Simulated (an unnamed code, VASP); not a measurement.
# Cross-check of Al between VASP and the unnamed code, part 2 of 2

One calculation is typed for both programs; each brings its own data sets. How far apart do they land? Of the first pair: The structure shown is the start of the unnamed-code relaxation below; VASP solves that cell, so the two are compared at the walk's first step.

VASP 6.6.1 and the unnamed code.

So far. Step 3 (VASP: single point, PBEsol, start cell, pair 1): The run ends at a pressure of -0.77 GPa, with forces up to 0.042 eV/Å.

### Step 6. VASP: single point, PBEsol, relaxed cell, pair 2 (continued)

Level of this step: PBEsol; plane waves and PAW (Al) (VASP).

Numbers of over 12 decimals in the logs are rounded to 6 here.

Parts of OUTCAR (step 6):

```text
  Total        0.0260004      0.0260004      0.0135124      0.0000000     -0.0000000      0.0000000
  in kB        0.1866107      0.1866107      0.0969818      0.0000000     -0.0000000      0.0000000
  external PRESSURE =       0.1567344 kB  Pullay stress =       0.0000000 kB

 POSITION                                       TOTAL-FORCE (eV/Angst)
 -----------------------------------------------------------------------------------
      0.00000      0.00000      6.49825         0.000000      0.000000     -0.004379
     -0.00000      1.61043      8.83249        -0.000000      0.000000     -0.000000
      1.39467      0.80521     11.16674        -0.000000     -0.000000      0.004379
 -----------------------------------------------------------------------------------
    total drift:                                0.000000     -0.000000     -0.000007

  FREE ENERGIE OF THE ION-ELECTRON SYSTEM (eV)
  ---------------------------------------------------
  free  energy   TOTEN  =       -11.4802916532 eV

  energy  without entropy=      -11.4756855769  energy(sigma->0) =      -11.47798862

[... 1 part as in an earlier step ...]

[... 2 further parts left out ...]
[key lines of the parts left out:]
E-fermi :  -1.1290
```

The run ends at a pressure of 0.02 GPa, with forces up to 0.0044 eV/Å.

### Step 7. Side by side

The largest component of a force difference here is 3 meV/Å. Where the cell holds vacuum, a pressure given here is an average over it and none of the material.

### Step 8. The unnamed code: relaxation, PBEsol

This run makes the geometry at which the two programs are then compared.

The structure compared here is the end of the unnamed-code relaxation.

The input, input.yaml:

```yaml
crystal:
  lattice:
    - [2.7893380429, 2.8187e-06, 0.0]
    - [-1.3946714625, 2.4156361956, 0.0]
    - [0.0, 0.0, 33.1300117784]
  atoms:
    - { symbol: Al, position: [0.0, 0.0, 0.1961440115] }
    - { symbol: Al, position: [0.3333333333, 0.6666666667, 0.266601022] }
    - { symbol: Al, position: [0.6666666667, 0.3333333333, 0.3370580325] }
  periodic: [true, true, false]
kpoints:
  mp_grid: { grid: [18, 18, 1] }
hamiltonian:
  xc: pbesol
  pseudopotentials: { kind: paw, paw: { folder: soft_1 }, xc_functional: pbe }
scf:
  occupations: { method: methfessel_paxton, width: 0.2 }
output:
  forces: true
  stress: true
  eigenvalues: true
  write_density: true
  write_potential: true
  elf: true
  volumetric_format: npy
relax:
  adjacent_minimum: "off"
  f_tol: 0.001
  max_steps: 60
  cell: { stress_2d_tol: 0.002 }
```

Run with:

```
$ dft run input.yaml --threads 4 --pin off --max-ram 16384MiB --backend cpu --events-out ev --progress --plain --runs-dir out
```

The program printed:

```text
[...]
Crystal: 3 atoms, lattice volume = 223.231 Å³
Basis set: ecut = 420 eV, 4407 PW (Γ), exchange–correlation on 40×40×450 points (8 copies of the dense FFT grid, shifted against one another)
Bands: 9, of which v1, the nominal top of the filled ones, is band 5 counted from 1 (4 counted from 0)
Symmetry: 12 space group operations
[...]
k-points: 37 of 324
[...]
° read free of the cell's end (the report's vacuum.weakly_bound_levels)
--- Relaxed structure (4 steps of the walk, 4 accepted, 1 SCFs on fresh bases) ---
[...]
cell:  # Å, volume = 223.1971 Å³
    - [2.789126, 2.8184770721794363e-6, 0]
    - [-1.394566, 2.415453, 0]
    - [0, 0, 33.1300117784]
  atoms:
    - { symbol: Al, position: [0, 0, 0.196121] }
    - { symbol: Al, position: [0.333333, 0.666667, 0.266601022] }
    - { symbol: Al, position: [0.666667, 0.333333, 0.337081] }
[key lines of the parts left out:]
SCF converged after 9 iterations
Free energy (F): -1572.847259 eV
Fermi energy:    -3.767634 eV
P = ½ c Tr σ = -0.0002 N/m
```

Run time: 13 s. Hardware: 4 threads of Arm Neoverse V1, shared host; peak memory 0.5 GiB.

### Step 9. VASP: single point, PBEsol, relaxed cell, pair 3

The same cell, functional, mesh and smearing now go to VASP, with its own data sets.

The input, INCAR:

```
SYSTEM = Al
PREC = Accurate
ENCUT = 400
EDIFF = 1E-06
NELM = 120
ISMEAR = 1
SIGMA = 0.2
LREAL = .FALSE.
ALGO = Normal
GGA = PS
NBANDS = 10
LORBIT = 11
LWAVE = .FALSE.
LCHARG = .FALSE.
ISIF = 2
LDIPOL = .TRUE.
IDIPOL = 3
DIPOL = 0.5 0.5 0.267
LVHAR = .TRUE.
LASPH = .TRUE.
GGA_COMPAT = .FALSE.
NELMDL = -8
KPAR = 2
```

The input, POSCAR:

```
Al
1.0
    2.7891264669      0.0000028185      0.0000000000
   -1.3945656743      2.4154529654      0.0000000000
    0.0000000000      0.0000000000     33.1300117784
Al
3
Direct
    0.0000000000      0.0000000000      0.1961210020
    0.3333333333      0.6666666667      0.2666010220
    0.6666666667      0.3333333333      0.3370810420
```

The input, KPOINTS:

```
Automatic mesh
0
Gamma
18 18 1
0 0 0
```

Potentials, in the order of the species: Al (PBE family, release 64).

Run with:

```
$ mpirun -np 2 vasp_std
```

The program printed:

```text
[... set-up lines as in an earlier step ...]
 entering main loop
       N       E                     dE             d eps       ncg     rms          rms(c)
DAV:   1     0.251623732125E+02    0.25162E+02   -0.25428E+03   740   0.459E+02
DAV:   2    -0.113316041873E+02   -0.36494E+02   -0.32469E+02  1162   0.872E+01
DAV:   3    -0.120880275640E+02   -0.75642E+00   -0.74502E+00   918   0.152E+01
DAV:   4    -0.121109824197E+02   -0.22955E-01   -0.22949E-01  1140   0.331E+00
[...]
DAV:  22    -0.114757723420E+02   -0.19276E-05   -0.25410E-08   772   0.729E-04    0.543E-04
DAV:  23    -0.114757762392E+02   -0.38972E-05   -0.14154E-07   718   0.811E-04    0.331E-04
DAV:  24    -0.114757765661E+02   -0.32689E-06   -0.19916E-09   654   0.199E-04
   1 F= -.11475777E+02 E0= -.11476749E+02  d E =0.291671E-02
```

OUTCAR, selected parts (step 9):

```text
  Total        0.0236365      0.0236365      0.0100087      0.0000000      0.0000000      0.0000000
  in kB        0.1696703      0.1696703      0.0718454      0.0000000      0.0000000      0.0000000
  external PRESSURE =       0.1370620 kB  Pullay stress =       0.0000000 kB

 POSITION                                       TOTAL-FORCE (eV/Angst)
 -----------------------------------------------------------------------------------
      0.00000      0.00000      6.49749         0.000000      0.000000     -0.003655
     -0.00000      1.61030      8.83249         0.000000      0.000000     -0.000000
      1.39456      0.80515     11.16750        -0.000000     -0.000000      0.003655
 -----------------------------------------------------------------------------------
    total drift:                                0.000000     -0.000000     -0.000000

  FREE ENERGIE OF THE ION-ELECTRON SYSTEM (eV)
  ---------------------------------------------------
  free  energy   TOTEN  =       -11.4757765661 eV

  energy  without entropy=      -11.4786932736  energy(sigma->0) =      -11.47674880

[... 1 part as in an earlier step ...]

[... 2 further parts left out ...]
[key lines of the parts left out:]
E-fermi :  -1.1267
```

The run ends at a pressure of 0.01 GPa, with forces up to 0.0037 eV/Å.

### Step 10. Differences

What differs besides the data sets and the points named for the pairs above, as far as they apply: the cutoff is 420 eV in the unnamed code and 400 eV in VASP. Total energies have different zeros and are not compared.

The largest component of a force difference here is 4 meV/Å. Where the cell holds vacuum, a pressure given here is an average over it and none of the material.

### Step 11. What came out

| Quantity | Value |
| --- | --- |
| r.m.s. force difference (single point, PBEsol, start cell, pair 1) | 1.7 meV/Å |
| r.m.s. force difference (single point, PBEsol, relaxed cell, pair 2) | 1.6 meV/Å |
| r.m.s. force difference (single point, PBEsol, relaxed cell, pair 3) | 1.7 meV/Å |

What this shows: The r.m.s. force difference is 1.7 meV/Å (single point, PBEsol, relaxed cell, pair 3), within the 12 meV/Å picked in this series as the mark of a large difference. Such differences can come from data sets, numerical settings and the points named under the comparisons, not from the functional's error against experiment.

[Lines on the potential files, build, host, timing and source positions are cut from VASP's logs without a mark.]

[Logs are printed without paths, hosts, clocks, repeated set-up lines and the standing remarks that a program may print on its own settings, such as how far it seeks lower states.]

[Hosts, paths, dates, database ids (printed as entryN), source tags and the programs' standing remarks are cut or masked in the printed files.]

[VASP runs that did not converge can be left out without a line of their own.]
